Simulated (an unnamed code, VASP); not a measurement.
# Cross-check of Mo2CCl2 (Mo2CCl2 MXene bilayer, AA) between VASP and the unnamed code, part 2 of 2

Aim: how closely do two programs agree when they are given the same cell, functional and k mesh? The cell is taken from a series of runs on this material, whose earlier steps may have relaxed, scaled, displaced or heated it; both programs get it as it stands.

VASP 6.6.1 and the unnamed code.

So far: Starting point; the unnamed code: single point, PBE with D3(BJ); VASP: single point, PBE with D3(BJ).

### 3. VASP: single point, PBE with D3(BJ) (continued)

Level of this step: PBE with D3(BJ), no spin polarisation; plane waves and PAW (Cl, Mo_sv, C) (VASP).

Numbers of over 12 decimals in the logs are rounded to 6 here.

OUTCAR, selected parts (step 3):

```text
ion  position               nearest neighbor table
   1  0.333  0.667  0.283-   5 2.61   5 2.61   5 2.61
   2  0.667  0.333  0.453-   6 2.61   6 2.61   6 2.61
   3  0.333  0.667  0.547-   7 2.61   7 2.61   7 2.61
   4  0.667  0.333  0.717-   8 2.61   8 2.61   8 2.61
   5  0.667  0.333  0.339-   9 2.14   9 2.14   9 2.14   1 2.61   1 2.61   1 2.61   6 2.68   6 2.68
                             6 2.68
   6  0.333  0.667  0.397-   9 2.14   9 2.14   9 2.14   2 2.61   2 2.61   2 2.61   5 2.68   5 2.68
                             5 2.68
   7  0.667  0.333  0.603-  10 2.14  10 2.14  10 2.14   3 2.61   3 2.61   3 2.61   8 2.68   8 2.68
                             8 2.68
   8  0.333  0.667  0.661-  10 2.14  10 2.14  10 2.14   4 2.61   4 2.61   4 2.61   7 2.68   7 2.68
                             7 2.68
   9  0.000  0.000  0.368-   5 2.14   5 2.14   5 2.14   6 2.14   6 2.14   6 2.14
  10  0.000  0.000  0.632-   8 2.14   8 2.14   8 2.14   7 2.14   7 2.14   7 2.14

  LATTYP: Found a hexagonal cell.
 ALAT       =     3.3315093845
 C/A-ratio  =     9.5505346813

 Subroutine GETGRP returns: Found 12 space group operations
 (whereof 12 operations were pure point group operations)

The static configuration has the point symmetry D_3d.

 Found     37 irreducible k-points:

   k-points           NKPTS =     37   k-points in BZ     NKDIM =     37   number of bands    NBANDS=     57

   dimension x,y,z NGX =    28 NGY =   28 NGZ =  240
   dimension x,y,z NGXF=    56 NGYF=   56 NGZF=  480

   ENCUT  =  520.0 eV  38.22 Ry    6.18 a.u.   6.19  6.19 59.16*2*pi/ulx,y,z

   NELECT =      92.0000    total number of electrons

 k-points in reciprocal lattice and weights: Automatic mesh
   0.00000000  0.00000000  0.00000000       0.003
   0.05555556 -0.00000000  0.00000000       0.019
   0.11111111 -0.00000000  0.00000000       0.019
   0.16666667  0.00000000  0.00000000       0.019
   0.22222222  0.00000000  0.00000000       0.019
   0.27777778 -0.00000000  0.00000000       0.019
   0.33333333  0.00000000  0.00000000       0.019
   0.38888889  0.00000000  0.00000000       0.019
   0.44444444  0.00000000  0.00000000       0.019
[...]
0.33333333  0.27777778  0.00000000       0.037
   0.33333333  0.33333333  0.00000000       0.006

 dipolmoment           0.000000      0.000000     -0.000000 electrons x Angstroem

 average (electrostatic) potential at core
       1 -94.9239       2 -94.9825       3 -94.9825       4 -94.9239       5 -80.2497
       6 -80.2557       7 -80.2557       8 -80.2497       9 -53.2067      10 -53.2067

 E-fermi :   2.2928

 k-point     1 :       0.0000    0.0000    0.0000
  band No.  band energies     occupation
    ...
     42      -0.7295      2.00000
     43      -0.7284      2.00000
     44      -0.7284      2.00000
     45       2.1603      1.98823
     46       2.1689      1.98359
     47       2.8168      0.00000
     48       2.8168      0.00000
     49       2.8342      0.00000
     50       2.8342      0.00000
     51       3.3553      0.00000
    ...

 k-point     2 :       0.0556   -0.0000    0.0000
  band No.  band energies     occupation
    ...
     42      -0.5967      2.00000
     43      -0.5282      2.00000
     44      -0.5122      2.00000
     45       2.1344      1.99565
     46       2.1396      1.99469
     47       2.7012      0.00000
     48       2.7103      0.00000
     49       2.8196      0.00000
     50       2.8394      0.00000
     51       3.4448      0.00000
    ...

 k-point     3 :       0.1111   -0.0000    0.0000
  band No.  band energies     occupation
    ...
     42      -0.5873      2.00000
     43      -0.2767      2.00000
     44      -0.2583      2.00000
     45       2.0383      1.99989
     46       2.0481      1.99985
     47       2.4913      0.00092
     48       2.5338      0.00018
     49       2.8269      0.00000
     50       2.8520      0.00000
     51       3.5015      0.00000
    ...

 Edisp (eV)   -3.37108

  Total       0.29830     0.29830    -0.23285     0.00000     0.00000     0.00000
  in kB       1.56270     1.56270    -1.21986     0.00000     0.00000     0.00000
  external pressure =        0.64 kB  Pullay stress =        0.00 kB

  energy-cutoff  :      520.00
  volume of cell :      305.83
      direct lattice vectors                 reciprocal lattice vectors
     3.331509384  0.000000000  0.000000000     0.300164245  0.173299908  0.000000000
    -1.665754692  2.885171760  0.000000000     0.000000000  0.346599816  0.000000000
     0.000000000  0.000000000 31.817695918     0.000000000  0.000000000  0.031429051

 POSITION                                       TOTAL-FORCE (eV/Angst)
 -----------------------------------------------------------------------------------
     -0.00000      1.92345      9.00000        -0.000000      0.000000      0.012113
      1.66575      0.96172     14.39814        -0.000000      0.000000     -0.011753
     -0.00000      1.92345     17.41956        -0.000000      0.000000      0.011753
      1.66575      0.96172     22.81770         0.000000      0.000000     -0.012113
      1.66575      0.96172     10.77145        -0.000000      0.000000      0.003053
     -0.00000      1.92345     12.63596         0.000000      0.000000     -0.003353
      1.66575      0.96172     19.18173        -0.000000     -0.000000      0.003353
     -0.00000      1.92345     21.04625         0.000000     -0.000000     -0.003053
      0.00000      0.00000     11.70033        -0.000000      0.000000     -0.000416
      0.00000      0.00000     20.11737        -0.000000     -0.000000      0.000416
 -----------------------------------------------------------------------------------
    total drift:                                0.000000     -0.000000      0.000000

  FREE ENERGIE OF THE ION-ELECTRON SYSTEM (eV)
  ---------------------------------------------------
  free  energy   TOTEN  =       -77.0484774638 eV

  energy  without entropy=      -77.0417627501  energy(sigma->0) =      -77.04512011

 vacuum level on the upper side and lower side of the slab         6.708         6.708

 total charge
# of ion       s       p       d       tot
------------------------------------------
    1        1.606   3.510   0.000   5.116
    2        1.607   3.512   0.000   5.119
    3        1.607   3.512   0.000   5.119
    4        1.606   3.510   0.000   5.116
    5        2.285   6.187   4.040  12.511
    6        2.285   6.186   4.040  12.512
    7        2.285   6.186   4.040  12.512
    8        2.285   6.187   4.040  12.511
    9        0.871   1.567   0.000   2.439
   10        0.871   1.567   0.000   2.439
--------------------------------------------------
tot         17.308  41.925  16.160  75.394

[... 3 further parts left out ...]
```

### 4. Differences

Known differences besides the potentials themselves: the cutoff is 420 eV in the unnamed code and 520 eV in VASP. Total energies have different zeros and are not compared.

Both answers:

```
                                   quantity  unnamed  VASP  difference
 work function, lower of the two faces (eV)    4.43  4.42       +0.02
work function, higher of the two faces (eV)    4.43  4.42       +0.02
```

Where the cell holds vacuum, a pressure given here is an average over it and none of the material.

### 5. Outcome

| Quantity | Value |
| --- | --- |
| difference in work function, higher of the two faces (single point, PBE with D3(BJ)) | 0.015 eV |

**Reading.** The difference in work function, higher of the two faces is 0.015 eV (single point, PBE with D3(BJ)). Such differences can come from data sets, numerical settings and the points named under the comparisons, not from the functional's error against experiment.

[Lines on the potential files, build, host, timing and source positions are cut from VASP's logs without a mark.]

[Logs are printed without paths, hosts, clocks, repeated set-up lines and the standing remarks that a program may print on its own settings, such as how far it seeks lower states.]

[Hosts, paths, dates, database ids (printed as entryN), source tags and the programs' standing remarks are cut or masked in the printed files.]

[VASP runs that did not converge can be left out without a line of their own.]
